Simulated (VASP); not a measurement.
All values below come from PBEsol GGA with spin-orbit coupling, VASP's PBE PAW potentials (set 64) (plane waves; VASP 6.6.1).

The input files of a VASP run:

File KPOINTS:
```
Automatic mesh
0
Gamma
6 6 6
0 0 0
```

### POSCAR
```
NbRu3
1
    3.9189100000     0.0000000000     0.0000000000
    0.0000000000     3.9189100000     0.0000000000
    0.0000000000     0.0000000000     3.9189100000
Nb Ru
1 3
Direct
  0.0000000000   0.0000000000   0.0000000000
  0.0000000000   0.5000000000   0.5000000000
  0.5000000000   0.0000000000   0.5000000000
  0.5000000000   0.5000000000   0.0000000000
```

**INCAR**
```
! general
SYSTEM         =  NbRu3
PREC           =  Accurate
ENCUT          =  300
LREAL          =  .FALSE.
LASPH          =  .TRUE.

! electronic loop
EDIFF          =  1E-6
NELM           =  100
ALGO           =  Normal
LMAXMIX        =  4

! smearing
ISMEAR         =  -1
SIGMA          =  0.1

! functional
GGA            =  PS
GGA_COMPAT     =  .FALSE.

! spin
MAGMOM         =  12*0.0
LSORBIT        =  .TRUE.
LNONCOLLINEAR  =  .TRUE.

! ions
ISIF           =  2

! output
LWAVE          =  .FALSE.
LCHARG         =  .FALSE.
LORBIT         =  11
```

POTCAR, in this order: Nb_sv Ru_pv (PBE.64 set). Program: vasp_ncl.

Output

OUTCAR:
```
 ion  position               nearest neighbor table
   1  0.000  0.000  0.000-   2 2.77   3 2.77   4 2.77   2 2.77   3 2.77   2 2.77   4 2.77   2 2.77
                             3 2.77   4 2.77   3 2.77   4 2.77
   2  0.000  0.500  0.500-   1 2.77   3 2.77   4 2.77   1 2.77   4 2.77   1 2.77   3 2.77   1 2.77
                             3 2.77   4 2.77   4 2.77   3 2.77
   3  0.500  0.000  0.500-   1 2.77   2 2.77   4 2.77   1 2.77   4 2.77   2 2.77   4 2.77   4 2.77
                             1 2.77   2 2.77   1 2.77   2 2.77
   4  0.500  0.500  0.000-   1 2.77   2 2.77   3 2.77   2 2.77   3 2.77   1 2.77   3 2.77   3 2.77
                             1 2.77   2 2.77   2 2.77   1 2.77
  LATTYP: Found a simple cubic cell.
 ALAT       =     3.9189100000
 Subroutine PRICEL returns:
 Original cell was already a primitive cell.
 Subroutine GETGRP returns: Found 48 space group operations
The static configuration has the point symmetry O_h .
The dynamic configuration has the point symmetry O_h .
The overall configuration has the point symmetry O_h .
 Subroutine INISYM returns: Found 48 space group operations
 Subroutine IBZKPT returns following result:
 Found     20 irreducible k-points:

 Following reciprocal coordinates:
            Coordinates               Weight
  0.000000  0.000000  0.000000      1.000000
  0.166667  0.000000  0.000000      6.000000
  0.333333  0.000000  0.000000      6.000000
  0.500000  0.000000  0.000000      3.000000
  0.166667  0.166667  0.000000     12.000000
  0.333333  0.166667  0.000000     24.000000
  0.500000  0.166667  0.000000     12.000000
  0.333333  0.333333  0.000000     12.000000
  0.500000  0.333333  0.000000     12.000000
  0.500000  0.500000  0.000000      3.000000
  0.166667  0.166667  0.166667      8.000000
  0.333333  0.166667  0.166667     24.000000
  0.500000  0.166667  0.166667     12.000000
  0.333333  0.333333  0.166667     24.000000
  0.500000  0.333333  0.166667     24.000000
  0.500000  0.500000  0.166667      6.000000
  0.333333  0.333333  0.333333      8.000000
  0.500000  0.333333  0.333333     12.000000
  0.500000  0.500000  0.333333      6.000000
  0.500000  0.500000  0.500000      1.000000
   k-points           NKPTS =     20   k-points in BZ     NKDIM =     20   number of bands    NBANDS=     66
   number of dos      NEDOS =    301   number of ions     NIONS =      4
   total plane-waves  NPLWV =  13824
   dimension x,y,z NGX =    24 NGY =   24 NGZ =   24
   dimension x,y,z NGXF=    48 NGYF=   48 NGZF=   48
   ions per type =               1   3
   PREC   = accura    normal or accurate (medium, high low for compatibility)
   ISTART =      0    job   : 0-new  1-cont  2-samecut
   ICHARG =      2    charge: 1-file 2-atom 10-const
   ISPIN  =      1    spin polarized calculation?
   LNONCOLLINEAR =      T non collinear calculations
   LSORBIT =      T    spin-orbit coupling
   INIWAV =      1    electr: 0-lowe 1-rand  2-diag
   ENCUT  =  300.0 eV  22.05 Ry    4.70 a.u.   5.53  5.53  5.53*2*pi/ulx,y,z
   NELM   =    100;   NELMIN=  2; NELMDL= -5     # of ELM steps
   EDIFF  = 0.1E-05   stopping-criterion for ELM
   LREAL  =      F    real-space projection
   NLSPLINE    = F    spline interpolate recip. space projectors
   LMAXMIX     =    4 max onsite mixed and CHGCAR
   VOSKOWN=      0    Vosko Wilk Nusair interpolation
   EDIFFG = 0.1E-04   stopping-criterion for IOM
   NSW    =      0    number of steps for IOM
   NBLOCK =      1;   KBLOCK =      1    inner block; outer block
   IBRION =     -1    ionic relax: 0-MD 1-quasi-New 2-CG
   NFREE  =      0    steps in history (QN), initial steepest desc. (CG)
   ISIF   =      2    stress and relaxation
   ISYM   =      2    0-nonsym 1-usesym 2-fastsym
   TEIN   =    0.0    initial temperature
   TEBEG  =    0.0;   TEEND  =   0.0 temperature during run
   SMASS  =  -3.00    Nose mass-parameter (am)
   PSTRESS=    0.0 pullay stress
   NELECT =      55.0000    total number of electrons
...
```

OSZICAR:
```
       N       E                     dE             d eps       ncg     rms          rms(c)
DAV:   1     0.517309610061E+03    0.51731E+03   -0.24497E+04  2840   0.124E+03
DAV:   2    -0.146496895060E+02   -0.53196E+03   -0.51477E+03  2824   0.485E+02
DAV:   3    -0.436196470494E+02   -0.28970E+02   -0.27033E+02  4224   0.102E+02
DAV:   4    -0.452183247062E+02   -0.15987E+01   -0.15751E+01  4000   0.193E+01
DAV:   5    -0.452937500545E+02   -0.75425E-01   -0.75273E-01  3944   0.406E+00    0.209E+01
DAV:   6    -0.427373718925E+02    0.25564E+01   -0.81515E+00  2898   0.205E+01    0.550E+00
DAV:   7    -0.426103798752E+02    0.12699E+00   -0.27901E+00  4396   0.920E+00    0.434E+00
DAV:   8    -0.423962385204E+02    0.21414E+00   -0.10748E+00  3702   0.578E+00    0.147E+00
DAV:   9    -0.423945448453E+02    0.16937E-02   -0.49664E-02  3336   0.135E+00    0.730E-01
DAV:  10    -0.423935139578E+02    0.10309E-02   -0.80622E-03  3606   0.610E-01    0.263E-01
DAV:  11    -0.423932035539E+02    0.31040E-03   -0.10094E-03  3964   0.175E-01    0.643E-02
DAV:  12    -0.423932060045E+02   -0.24506E-05   -0.21123E-04  3888   0.676E-02    0.250E-02
DAV:  13    -0.423931952406E+02    0.10764E-04   -0.41224E-05  3658   0.370E-02    0.815E-03
DAV:  14    -0.423931951294E+02    0.11121E-06   -0.58162E-06  3586   0.127E-02
   1 F= -.42393195E+02 E0= -.42308444E+02  d E =-.169503E+00  mag=     0.0000    -0.0000     0.0000
```

OUTCAR:
```
------------------------ aborting loop because EDIFF is reached ----------------------------------------
  FORCE on cell =-STRESS in cart. coord.  units (eV):
  Direction    XX          YY          ZZ          XY          YZ          ZX
  --------------------------------------------------------------------------------------
  Total       -5.2590620     -5.2590620     -5.2590620     -0.0000000     -0.0000000     -0.0000000
  in kB     -139.9983780   -139.9983780   -139.9983780     -0.0000000     -0.0000000     -0.0000000
  external PRESSURE =    -139.9983780 kB  Pullay stress =       0.0000000 kB
  volume of cell :       60.19
      direct lattice vectors                 reciprocal lattice vectors
     3.918910000  0.000000000  0.000000000     0.255172995  0.000000000  0.000000000
     0.000000000  3.918910000  0.000000000     0.000000000  0.255172995  0.000000000
     0.000000000  0.000000000  3.918910000     0.000000000  0.000000000  0.255172995
 POSITION                                       TOTAL-FORCE (eV/Angst)
 -----------------------------------------------------------------------------------
      0.00000      0.00000      0.00000         0.000000      0.000000      0.000000
      0.00000      1.95945      1.95945         0.000000      0.000000      0.000000
      1.95945      0.00000      1.95945         0.000000      0.000000      0.000000
      1.95945      1.95945      0.00000         0.000000      0.000000      0.000000
 -----------------------------------------------------------------------------------
    total drift:                                0.000000     -0.000000     -0.000000
  FREE ENERGIE OF THE ION-ELECTRON SYSTEM (eV)
  ---------------------------------------------------
  free  energy   TOTEN  =       -42.3931951294 eV

  energy  without entropy=      -42.2236919874  energy(sigma->0) =      -42.30844356

 total charge

# of ion       s       p       d       tot
------------------------------------------
    1        2.216   6.027   2.366  10.609
    2        0.395   6.265   5.951  12.612
    3        0.395   6.265   5.951  12.612
    4        0.395   6.265   5.951  12.612
--------------------------------------------------
tot          3.402  24.822  20.220  48.444

 magnetization (x)

# of ion       s       p       d       tot
------------------------------------------
    1       -0.000  -0.000  -0.000  -0.000
    2        0.000  -0.000   0.000   0.000
    3        0.000  -0.000   0.000   0.000
    4       -0.000   0.000   0.000  -0.000
--------------------------------------------------
tot         -0.000  -0.000   0.000   0.000

 magnetization (y)

# of ion       s       p       d       tot
------------------------------------------
    1       -0.000   0.000   0.000   0.000
    2        0.000   0.000  -0.000   0.000
    3        0.000  -0.000  -0.000   0.000
    4       -0.000   0.000  -0.000  -0.000
--------------------------------------------------
tot          0.000   0.000  -0.000   0.000

 magnetization (z)

# of ion       s       p       d       tot
------------------------------------------
    1       -0.000   0.000   0.000  -0.000
    2        0.000  -0.000   0.000   0.000
    3        0.000  -0.000  -0.000   0.000
    4       -0.000   0.000   0.000  -0.000
--------------------------------------------------
tot         -0.000   0.000   0.000   0.000

 Ion:    1  E_soc:     -0.1719217

 Ion:    2  E_soc:     -0.2688205

 Ion:    3  E_soc:     -0.2688205

 Ion:    4  E_soc:     -0.2688205
```
(Selected blocks of OUTCAR.)

At this cut-off the stress carries a Pulay error, which pulls relaxed volumes low.

The structure comes from a computed database's NbRu3 entry; how it stands against other phases isn't given here. The lattice was scaled from that entry's and not relaxed at this level, so the large negative pressure belongs to a stretched cell and isn't just Pulay error. The run is one of a series of settings (GGA_COMPAT = .FALSE., LNONCOLLINEAR = .TRUE., LSORBIT = .TRUE., MAGMOM = 0.0 0.0 0.0 0.0 0.0 0.0 0.0 0.0 0.0 0.0 0.0 0.0, program vasp_ncl against the base run), some of them coarse on purpose.
